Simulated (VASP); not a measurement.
Write the native input for VASP 6.6.1 that does the following.

```yaml
Task: single point
Functional: PBE
Potentials_or_basis: VASP PAW PBE potentials, release 64 (Nb_sv, Ga_d, I)
Cutoff: 520 eV
k_mesh: 7 × 7 × 5
Occupations: fermi-dirac, width 0.05 eV
Spin: no spin polarisation
Further_INCAR_settings: ALGO = Normal; EDIFF = 1e-07; NBANDS = 28
```

The structure of NbGaI2 lies in POSCAR:

```
NbGaI2
1.0
    4.6517196000      0.0000000000      0.0000000000
   -2.3258598000      4.0285073500      0.0000000000
    0.0000000000      0.0000000000      5.9001393600
Nb Ga I
1 1 2
Direct
    0.0000000000      0.0000000000      0.5000000000
    0.0000000000      0.0000000000      0.0000000000
    0.3333333300      0.6666666700      0.2703000000
    0.6666666700      0.3333333300      0.7297000000
```

The cell was built by a generator and needn't be a form met in nature.

One way to write it, as run:

INCAR

```
SYSTEM = NbGaI2
PREC     = Accurate       ! precision mode
ENCUT    = 520            ! plane-wave cutoff, eV
EDIFF    = 1E-7           ! SCF threshold, eV
ISMEAR   = -1             ! smearing method
SIGMA    = 0.05           ! smearing width, eV
LREAL    = .False.        ! projectors in reciprocal space
LASPH    = .True.         ! aspherical terms in the spheres
NELM     = 100            ! most SCF steps
ALGO     = Normal         ! electronic algorithm
ISIF     = 2              ! what is computed and relaxed
LWAVE    = .False.        ! write WAVECAR
LCHARG   = .False.        ! write CHGCAR
GGA      = PE             ! functional
NBANDS   = 28             ! bands
```

KPOINTS

```
Automatic mesh
0
Gamma
  7 7 5
  0 0 0
```

Potentials or basis: VASP PAW PBE potentials, release 64 (Nb_sv, Ga_d, I).

Launch:

```console
$ cat potpaw_PBE.64/Nb_sv/POTCAR potpaw_PBE.64/Ga_d/POTCAR potpaw_PBE.64/I/POTCAR > POTCAR
$ mpirun -np 1 vasp_std > vasp.out
```

It gave:

| Property | Result |
| --- | --- |
| Pressure | 0.0 GPa |
| Largest force | 0.861 eV/Å |
| Band gap on the k mesh | none (metal or under the smearing width) |

Wall time 42 s on 1 thread of Intel(R) Xeon(R) 6975P-C (Granite Rapids) (shared host), peak memory 0.29 GiB.
